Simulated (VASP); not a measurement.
```
KNbO3
1.0
    4.01297     0.00000     0.00000
    0.00000     4.01297     0.00000
    0.00000     0.00000     4.11029
K Nb O
1 1 3
Cartesian
  2.00649   2.00649   2.05494
  0.00000   0.00000   0.06133
  2.00649   0.00000   4.00400
  0.00000   2.00649   4.00400
  0.00000   0.00000   1.93862
```

The base run (VASP): PBE GGA, plane waves, VASP's PBE PAW potentials (set 64). Numerical set-up: 520 eV cut-off, 5×5×5 Γ-centred mesh, Gaussian smearing of 0.050 eV, potentials K_sv Nb_sv O.

One setting is varied; ΔE counts from the base run. The base run took about 40 core-seconds. The timings are rough (shared machines, no repeats); factors under 2 mean little.

Pressures at a finite cut-off, here 520 eV, hold a Pulay part, which wasn't tested here.

| setting | cost over the base run | electronic steps | ΔE (meV/atom) | pressure (GPa) |
|---|---|---|---|---|
| KPOINTS 2×2×2 Monkhorst-Pack mesh | about 1/4 | 14 | -89.1 | -0.98 |
| KPOINTS 4×4×4 Monkhorst-Pack mesh | about 1/2 | 15 | -1.6 | -0.45 |
| KPOINTS 3×3×3 Monkhorst-Pack mesh | within a factor of 2 | 15 | 13.8 | -0.41 |
| base run | reference | 14 | 0.0 | -0.48 |
| KPOINTS 7×7×7 Monkhorst-Pack mesh | within a factor of 2 | 15 | -0.2 | -0.46 |

Left out are runs that failed, have no time on record or changed the cell.

The structure comes from a computed database's KNbO3 entry (P4mm); how it stands against other phases isn't given here. The cell was not relaxed at this level.
